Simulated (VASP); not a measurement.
# TaO2 (R-3m) in VASP: further runs, part 2 of 2

VASP 6.6.1.

**3. Single point, LDA+U, collinear spin, zero start**

The input, INCAR:

```
PREC = Accurate
ENCUT = 520
EDIFF = 1E-6
ISMEAR = 0
SIGMA = 0.05
LREAL = F
LASPH = T
NELM = 60
ALGO = Normal
ISIF = 2
LWAVE = F
LCHARG = T
ISPIN = 2
MAGMOM = 0 0 0
LORBIT = 11
LMAXMIX = 4
LDAU = T
LDAUTYPE = 2
LDAUL = 2 -1
LDAUU = 2 0
LDAUJ = 0 0
LDAUPRINT = 1
GGA = CA
LELF = T
LVHAR = T
NBANDS = 22
```

The input, KPOINTS:

```
Automatic mesh
0
Gamma
  7 7 7
```

The input, POSCAR:

```
TaO2
1.0
    1.5280424400      0.8822157100      4.6198478000
   -1.5280424400      0.8822157100      4.6198478000
    0.0000000000     -1.7644314300      4.6198478000
Ta O
1 2
Direct
    0.0000000000      0.0000000000      0.0000000000
    0.2520000000      0.2520000000      0.2520000000
    0.7480000000      0.7480000000      0.7480000000
```

Potentials or basis: VASP PAW LDA potentials, release 64 (Ta_pv, O).

Run with:

```sh
$ cat potpaw_LDA.64/Ta_pv/POTCAR potpaw_LDA.64/O/POTCAR > POTCAR
$ mpirun -np 1 vasp_std > vasp.out
```

OUTCAR:

```text
PREC = Accurate
   ENCUT = 520
   EDIFF = 1E-6
   ISMEAR = 0
   LREAL = F
   LASPH = T
   NELM = 60
   ISIF = 2
   ISPIN = 2
   LORBIT = 11
   GGA = CA

 ion  position               nearest neighbor table
   1  0.000  0.000  0.000-   3 2.09   3 2.09   2 2.09   2 2.09   3 2.09   2 2.09
   2  0.252  0.252  0.252-   1 2.09   1 2.09   1 2.09
   3  0.748  0.748  0.748-   1 2.09   1 2.09   1 2.09

  LATTYP: Found a trigonal (rhomboedric) cell.
 ALAT       =     4.9453222294
 COS(alpha) =     0.8090535280

  Lattice vectors:

 A1 = (   1.5280424400,   0.8822157100,   4.6198478000)
 A2 = (  -1.5280424400,   0.8822157100,   4.6198478000)
[... 1469 lines left out ...]
  energy-cutoff  :      520.00
  volume of cell :       37.37
      direct lattice vectors                 reciprocal lattice vectors
     1.528042440  0.882215710  4.619847800     0.327216043  0.188918270  0.072152449
    -1.528042440  0.882215710  4.619847800    -0.327216043  0.188918270  0.072152449
     0.000000000 -1.764431430  4.619847800     0.000000000 -0.377836541  0.072152449

 POSITION                                       TOTAL-FORCE (eV/Angst)
 -----------------------------------------------------------------------------------
      0.00000      0.00000      0.00000         0.000000      0.000000      0.000000
      0.00000     -0.00000      3.49260         0.000000     -0.000000      0.850902
      0.00000     -0.00000     10.36694         0.000000      0.000000     -0.850902
 -----------------------------------------------------------------------------------
    total drift:                               -0.000000      0.000000     -0.000000

  FREE ENERGIE OF THE ION-ELECTRON SYSTEM (eV)
  ---------------------------------------------------
  free  energy   TOTEN  =       -29.5380629151 eV

  energy  without entropy=      -29.5346585445  energy(sigma->0) =      -29.53636073

 total charge

# of ion       s       p       d       tot
------------------------------------------
    1        0.312   6.267   2.166   8.745
    2        1.562   3.436   0.000   4.998
    3        1.562   3.436   0.000   4.998
--------------------------------------------------
tot          3.436  13.138   2.166  18.741

 magnetization (x)

# of ion       s       p       d       tot
------------------------------------------
    1       -0.000  -0.000  -0.001  -0.001
    2       -0.000  -0.000   0.000  -0.000
    3       -0.000  -0.000   0.000  -0.000
--------------------------------------------------
tot         -0.000  -0.000  -0.001  -0.001
```

OSZICAR:

```text
N       E                     dE             d eps       ncg     rms          rms(c)
DAV:   1     0.164016898838E+03    0.16402E+03   -0.12178E+04  3872   0.102E+03
DAV:   2    -0.272385709535E+02   -0.19126E+03   -0.18403E+03  4504   0.307E+02
DAV:   3    -0.346851489189E+02   -0.74466E+01   -0.73911E+01  4642   0.588E+01
DAV:   4    -0.347294619934E+02   -0.44313E-01   -0.44304E-01  4260   0.504E+00
DAV:   5    -0.347297393272E+02   -0.27733E-03   -0.27732E-03  4618   0.382E-01    0.266E+01
DAV:   6    -0.299338048654E+02    0.47959E+01   -0.19182E+01  4320   0.318E+01    0.108E+01
DAV:   7    -0.296327240284E+02    0.30108E+00   -0.16877E+00  3980   0.839E+00    0.779E+00
DAV:   8    -0.295536609185E+02    0.79063E-01   -0.40636E-01  4502   0.497E+00    0.187E+00
DAV:   9    -0.295394444308E+02    0.14216E-01   -0.28884E-02  4286   0.137E+00    0.309E-01
DAV:  10    -0.295381705221E+02    0.12739E-02   -0.59092E-03  4652   0.612E-01    0.129E-01
DAV:  11    -0.295380765561E+02    0.93966E-04   -0.72702E-04  4088   0.178E-01    0.432E-02
DAV:  12    -0.295380633494E+02    0.13207E-04   -0.39808E-05  4490   0.412E-02    0.131E-02
DAV:  13    -0.295380629151E+02    0.43426E-06   -0.48875E-06  4202   0.140E-02
   1 F= -.29538063E+02 E0= -.29536361E+02  d E =-.340437E-02  mag=    -0.0008
```

Wall time 76 s (1 thread of Intel Xeon Platinum 8488C (Sapphire Rapids), shared host); peak memory 0.24 GiB.

What came out:

* Free energy: -29.5381 eV
* Pressure: -9.3 GPa
* Largest force: 0.851 eV/Å
* Band gap on the k mesh: none (metal or under the smearing width)
* Net moment: 0.00 μB per cell
* Valence electrons inside the program's atomic spheres: Ta 8.74; O 5.00

Forces in eV/Å, atoms in the order of the input:
```
Ta   0.000  0.000  0.000
O    0.000  0.000  0.851
O    0.000  0.000 -0.851
```

Eigenvalues of the final occupation matrices:
```tsv
site	spin	trace	eigenvalues
site 1 d	1	1.11	0.19 0.21 0.21 0.25 0.25
site 1 d	2	1.11	0.19 0.21 0.21 0.25 0.25
```

**4. Single point, LDA+U, collinear spin, random start**

The input, INCAR:

```
  PREC = Accurate
  ENCUT = 520
  EDIFF = 1E-7
  ISMEAR = 0
  SIGMA = 0.05
  LREAL = F
  LASPH = T
  NELM = 80
  ALGO = Normal
  ISIF = 2
  LWAVE = F
  LCHARG = F
  ISPIN = 2
  MAGMOM = -0.42 0 0
  LORBIT = 11
  LMAXMIX = 4
  LDAU = T
  LDAUTYPE = 2
  LDAUL = 2 -1
  LDAUU = 2 0
  LDAUJ = 0 0
  LDAUPRINT = 1
  NBANDS = 22
```

KPOINTS is that of step 3.

POSCAR is that of step 3.

Run with:

```sh
$ cat potpaw_LDA.64/Ta_pv/POTCAR potpaw_LDA.64/O/POTCAR > POTCAR
$ mpirun -np 1 vasp_std > vasp.out
```

It took 1.9 min on 1 thread of Intel Xeon Platinum 8488C (Sapphire Rapids), shared host; peak memory 0.24 GiB.

Results (log left out):

| Property | Result |
| --- | --- |
| Free energy | -29.5384 eV |
| Pressure | -9.3 GPa |
| Largest force | 0.875 eV/Å |
| Band gap on the k mesh | none (metal or under the smearing width) |
| Net moment | -0.15 μB per cell |
| Site moments | Ta -0.11; O -0.01 μB |
| Valence electrons inside the program's atomic spheres | Ta 8.75; O 5.00 |

Forces on the atoms (eV/Å):
```
Ta   0.000  0.000  0.000
O    0.000  0.000  0.875
O    0.000  0.000 -0.875
```

Stress tensor (GPa, compression positive):
```
-8.94  0.00  0.00
 0.00 -8.94  0.00
 0.00  0.00 -9.87
```

Levels at points of the mesh, in eV from the Fermi level:
Spin up:
| k point | band 7 | band 8 | band 9 | band 10 | band 11 | band 12 | band 13 | band 14 | band 15 | band 16 |
| --- | --- | --- | --- | --- | --- | --- | --- | --- | --- | --- |
| (0.00, 0.00, 0.00) | -7.21 | -7.21 | -4.03 | -4.03 | -3.62 | 0.22 | 0.22 | 1.90 | 2.17 | 5.09 |
Spin down:
```tsv
k point	band 8	band 9	band 10	band 11	band 12	band 13	band 14	band 15	band 16	band 17
(0.00, 0.00, 0.00)	-7.24	-4.05	-4.05	-3.64	0.05	0.05	1.83	2.13	5.04	5.04
```

Eigenvalues of the final occupation matrices:
```tsv
site	spin	trace	eigenvalues
site 1 d	1	1.05	0.18 0.19 0.19 0.25 0.25
site 1 d	2	1.16	0.19 0.23 0.23 0.25 0.25
```

**5. Single point, LDA+U, collinear spin, ferromagnetic start**

The input, INCAR:

```
ALGO = Normal ; EDIFF = 1E-6
ENCUT = 520 ; GGA = CA
ISIF = 2 ; ISMEAR = 0
ISPIN = 2 ; LASPH = True
LCHARG = False ; LDAU = True
LDAUJ = 0 0 ; LDAUL = 2 -1
LDAUPRINT = 1 ; LDAUTYPE = 2
LDAUU = 2 0 ; LMAXMIX = 4
LORBIT = 11 ; LREAL = False
LWAVE = False ; MAGMOM = 0.5 0 0
NELM = 60 ; NUPDOWN = 2
PREC = Accurate ; SIGMA = 0.05
```

The input, KPOINTS:

```
k-points
0
Gamma
  7 7 7
```

POSCAR is that of step 4.

Potentials or basis: VASP PAW LDA potentials, release 64 (Ta_pv, O).

Run with:

```sh
$ cat potpaw_LDA.64/Ta_pv/POTCAR potpaw_LDA.64/O/POTCAR > POTCAR
$ mpirun -np 1 vasp_std > vasp.out
```

OUTCAR:

```text
EDIFF = 1E-6
   ENCUT = 520
   GGA = CA
   ISIF = 2
   ISMEAR = 0
   ISPIN = 2
   LASPH = True
   LORBIT = 11
   LREAL = False
   NELM = 60
   NUPDOWN = 2
   PREC = Accurate

 ion  position               nearest neighbor table
   1  0.000  0.000  0.000-   3 2.09   3 2.09   2 2.09   2 2.09   3 2.09   2 2.09
   2  0.252  0.252  0.252-   1 2.09   1 2.09   1 2.09
   3  0.748  0.748  0.748-   1 2.09   1 2.09   1 2.09

  LATTYP: Found a trigonal (rhomboedric) cell.
 ALAT       =     4.9453222294
 COS(alpha) =     0.8090535280

[... 1137 lines left out ...]
  energy-cutoff  :      520.00
  volume of cell :       37.37
      direct lattice vectors                 reciprocal lattice vectors
     1.528042440  0.882215710  4.619847800     0.327216043  0.188918270  0.072152449
    -1.528042440  0.882215710  4.619847800    -0.327216043  0.188918270  0.072152449
     0.000000000 -1.764431430  4.619847800     0.000000000 -0.377836541  0.072152449

 POSITION                                       TOTAL-FORCE (eV/Angst)
 -----------------------------------------------------------------------------------
      0.00000      0.00000      0.00000         0.000000     -0.000000     -0.000000
      0.00000     -0.00000      3.49260         0.000000     -0.000000      0.072284
      0.00000     -0.00000     10.36694         0.000000      0.000000     -0.072284
 -----------------------------------------------------------------------------------
    total drift:                               -0.000000      0.000000     -0.000000

  FREE ENERGIE OF THE ION-ELECTRON SYSTEM (eV)
  ---------------------------------------------------
  free  energy   TOTEN  =       -27.1062708594 eV

  energy  without entropy=      -27.1039623038  energy(sigma->0) =      -27.10511658

 total charge

# of ion       s       p       d       tot
------------------------------------------
    1        0.293   6.241   2.343   8.878
    2        1.565   3.403   0.000   4.967
    3        1.565   3.403   0.000   4.967
--------------------------------------------------
tot          3.422  13.047   2.343  18.812

 magnetization (x)

# of ion       s       p       d       tot
------------------------------------------
    1        0.010   0.009   0.960   0.979
    2        0.005   0.301   0.000   0.306
    3        0.005   0.301   0.000   0.306
--------------------------------------------------
tot          0.019   0.612   0.960   1.591
```

stdout:

```text
POSCAR found type information on POSCAR TaO
 POSCAR found :  2 types and       3 ions
 scaLAPACK will be used
 LDA part: xc-table for (Slater(with rela. corr.)+CA(PZ))
 , standard interpolation
 POSCAR, INCAR and KPOINTS ok, starting setup
 FFT: planning ... GRIDC
 FFT: planning ... GRID_SOFT
 FFT: planning ... GRID
 WAVECAR not read
 entering main loop
```

Wall time 71 s (1 thread of Intel Xeon Platinum 8488C (Sapphire Rapids), shared host); peak memory 0.22 GiB.

What came out:

* Free energy: -27.1063 eV
* Pressure: 2.3 GPa
* Largest force: 0.072 eV/Å
* Net moment: 2.00 μB per cell
* Site moments: Ta +0.98; O +0.31 μB
* Valence electrons inside the program's atomic spheres: Ta 8.88; O 4.97

Forces on the atoms (eV/Å):
```
Ta   0.000  0.000  0.000
O    0.000  0.000  0.072
O    0.000  0.000 -0.072
```

Eigenvalues of the final occupation matrices:
| site | spin | trace | eigenvalues |
| --- | --- | --- | --- |
| site 1 d | 1 | 1.68 | 0.23 0.23 0.32 0.45 0.45 |
| site 1 d | 2 | 0.71 | 0.08 0.09 0.09 0.22 0.22 |

Caveat: the moment is held away from its start; the total moment is fixed, so each spin has its own Fermi level. The state reached can hang on the start; a lower one may exist.

**6. The runs side by side**

```csv
spin,fixed moment (μB),gap on the mesh (eV),pressure (GPa),moment (μB),largest force (eV/Å)
"collinear, ferromagnetic start",-,none,-9.2,0.13,0.87
"collinear, zero start",-,none,-9.3,0.00,0.85
"collinear, random start",-,none,-9.3,0.15,0.88
"collinear, ferromagnetic start",2,-,2.3,2.00,0.07
```

Alike in all rows: task single point; level LDA+U; potentials or basis VASP PAW LDA potentials, release 64 (Ta_pv, O); Ta d U = 2 eV; cell as given; k mesh 7 × 7 × 7; cutoff (eV) 520; smearing gaussian 0.05 eV.

Every run on the cell as given and a fine mesh finds a metal.

Caveats: the moment is held away from its start (some runs); the total moment is fixed, so each spin has its own Fermi level (some runs).

Absolute energies hang on the potentials; compare differences alone.
